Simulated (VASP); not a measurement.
Computed with PBE GGA, VASP's PBE PAW potentials (set 64) (plane waves; VASP).

VASP input:

### KPOINTS
```
Automatic
0
G
2 2 2
0.5 0.5 0.5
```

POSCAR:
```
Ag2O
9.7000420
  0.5000000000   0.0000000000   0.0000000000
  0.0000000000   0.5000000000   0.0000000000
  0.0000000000   0.0000000000   0.5000000000
Ag O
4 2
direct
  0.2500000000   0.2500000000   0.7500000000
  0.2500000000   0.7500000000   0.2500000000
  0.7500000000   0.7500000000   0.7500000000
  0.7500000000   0.2500000000   0.2500000000
  0.0000000000   0.0000000000   0.0000000000
  0.5000000000   0.5000000000   0.5000000000
```

**INCAR**
```
SYSTEM = Ag2O
GGA = PE
SIGMA = 0.136   # width (eV)
ISMEAR = 0
ALGO = Normal   # blocked Davidson
LMAXMIX = 4   # l cut-off of mixed one-centre charges
LWAVE = F
NELM = 100   # most electronic steps
LCHARG = F
PREC = Accurate
EDIFF = 1E-6   # SCF stop (eV)
LASPH = T   # aspherical one-centre terms
ISIF = 2
ENCUT = 200   # plane-wave cut-off (eV)
LREAL = F   # projection in real space or not
```

POTCAR, in this order: Ag O (PBE.64 set). Program: vasp_std.

The run wrote:

**OUTCAR**
```
 ion  position               nearest neighbor table
   1  0.250  0.250  0.750-   5 2.10   6 2.10   4 3.43   2 3.43   3 3.43   2 3.43   4 3.43   2 3.43
                             3 3.43   2 3.43   3 3.43   4 3.43   4 3.43   3 3.43
   2  0.250  0.750  0.250-   5 2.10   6 2.10   4 3.43   1 3.43   3 3.43   1 3.43   3 3.43   1 3.43
                             4 3.43   1 3.43   3 3.43   4 3.43   3 3.43   4 3.43
   3  0.750  0.750  0.750-   5 2.10   6 2.10   4 3.43   1 3.43   2 3.43   2 3.43   4 3.43   1 3.43
                             4 3.43   4 3.43   1 3.43   2 3.43   2 3.43   1 3.43
   4  0.750  0.250  0.250-   5 2.10   6 2.10   3 3.43   1 3.43   2 3.43   1 3.43   3 3.43   2 3.43
                             3 3.43   3 3.43   1 3.43   2 3.43   1 3.43   2 3.43
   5  0.000  0.000  0.000-   1 2.10   2 2.10   3 2.10   4 2.10
   6  0.500  0.500  0.500-   1 2.10   2 2.10   3 2.10   4 2.10
  LATTYP: Found a simple cubic cell.
 ALAT       =     4.8500210000
 Subroutine PRICEL returns:
 Original cell was already a primitive cell.
 Subroutine GETGRP returns: Found 48 space group operations
The static configuration has the point symmetry T_d .
 The point group associated with its full space group is O_h .
The dynamic configuration has the point symmetry T_d .
 Subroutine INISYM returns: Found 48 space group operations
 Subroutine IBZKPT returns following result:
 Found      1 irreducible k-points:

 Following reciprocal coordinates:
            Coordinates               Weight
  0.250000  0.250000  0.250000      8.000000
   k-points           NKPTS =      1   k-points in BZ     NKDIM =      1   number of bands    NBANDS=     33
   number of dos      NEDOS =    301   number of ions     NIONS =      6
   total plane-waves  NPLWV =  13824
   dimension x,y,z NGX =    24 NGY =   24 NGZ =   24
   dimension x,y,z NGXF=    48 NGYF=   48 NGZF=   48
   ions per type =               4   2
   PREC   = accura    normal or accurate (medium, high low for compatibility)
   ISTART =      0    job   : 0-new  1-cont  2-samecut
   ICHARG =      2    charge: 1-file 2-atom 10-const
   ISPIN  =      1    spin polarized calculation?
   LNONCOLLINEAR =      F non collinear calculations
   LSORBIT =      F    spin-orbit coupling
   INIWAV =      1    electr: 0-lowe 1-rand  2-diag
   ENCUT  =  200.0 eV  14.70 Ry    3.83 a.u.   5.59  5.59  5.59*2*pi/ulx,y,z
...
```

OSZICAR:
```
       N       E                     dE             d eps       ncg     rms          rms(c)
DAV:   1     0.175066354032E+03    0.17507E+03   -0.16535E+04    74   0.754E+02
DAV:   2    -0.170793105968E+02   -0.19215E+03   -0.18753E+03    76   0.214E+02
DAV:   3    -0.245373554048E+02   -0.74580E+01   -0.74278E+01    67   0.416E+01
DAV:   4    -0.246232929084E+02   -0.85938E-01   -0.85905E-01    74   0.429E+00
DAV:   5    -0.246243278831E+02   -0.10350E-02   -0.10350E-02    67   0.458E-01    0.168E+01
DAV:   6    -0.224625258947E+02    0.21618E+01   -0.56742E+00    74   0.198E+01    0.947E+00
DAV:   7    -0.223443286114E+02    0.11820E+00   -0.33617E-01    66   0.307E+00    0.467E+00
DAV:   8    -0.223570451825E+02   -0.12717E-01   -0.18098E-01    66   0.236E+00    0.536E-01
DAV:   9    -0.223538554250E+02    0.31898E-02   -0.58504E-03    83   0.473E-01    0.290E-01
DAV:  10    -0.223533657091E+02    0.48972E-03   -0.73960E-03    74   0.472E-01    0.110E-01
DAV:  11    -0.223533119912E+02    0.53718E-04   -0.10672E-03    82   0.203E-01    0.290E-02
DAV:  12    -0.223533401999E+02   -0.28209E-04   -0.69568E-05    66   0.545E-02    0.126E-02
DAV:  13    -0.223533415694E+02   -0.13695E-05   -0.17894E-05    66   0.188E-02    0.591E-03
DAV:  14    -0.223533412502E+02    0.31919E-06   -0.30968E-06    58   0.109E-02
   1 F= -.22353341E+02 E0= -.22353341E+02  d E =-.547073E-10
```

**OUTCAR**
```
------------------------ aborting loop because EDIFF is reached ----------------------------------------
  FORCE on cell =-STRESS in cart. coord.  units (eV):
  Direction    XX          YY          ZZ          XY          YZ          ZX
  --------------------------------------------------------------------------------------
  Total      -61.2087387    -61.2087387    -61.2087387     -0.0000000     -0.0000000     -0.0000000
  in kB     -859.5935645   -859.5935645   -859.5935645     -0.0000000     -0.0000000     -0.0000000
  external PRESSURE =    -859.5935645 kB  Pullay stress =       0.0000000 kB
  volume of cell :      114.09
      direct lattice vectors                 reciprocal lattice vectors
     4.850021000  0.000000000  0.000000000     0.206184674  0.000000000  0.000000000
     0.000000000  4.850021000  0.000000000     0.000000000  0.206184674  0.000000000
     0.000000000  0.000000000  4.850021000     0.000000000  0.000000000  0.206184674
  FREE ENERGIE OF THE ION-ELECTRON SYSTEM (eV)
  ---------------------------------------------------
  free  energy   TOTEN  =       -22.3533412502 eV

  energy  without entropy=      -22.3533412501  energy(sigma->0) =      -22.35334125
```
(Selected blocks of OUTCAR.)

At this cut-off the stress carries a Pulay error, which pulls relaxed volumes low.

The structure comes from a computed database's Ag2O entry; how it stands against other phases isn't given here. The cell was not relaxed at this level. The k-mesh is coarse (spacing up to 0.65 per Å, 2π included), so the numbers may not be converged in it. The run is one of a series of settings (ENCUT = 200, KPOINTS 2×2×2 Γ-centred mesh shifted by (0.5, 0.5, 0.5) against the base run), some of them coarse on purpose.
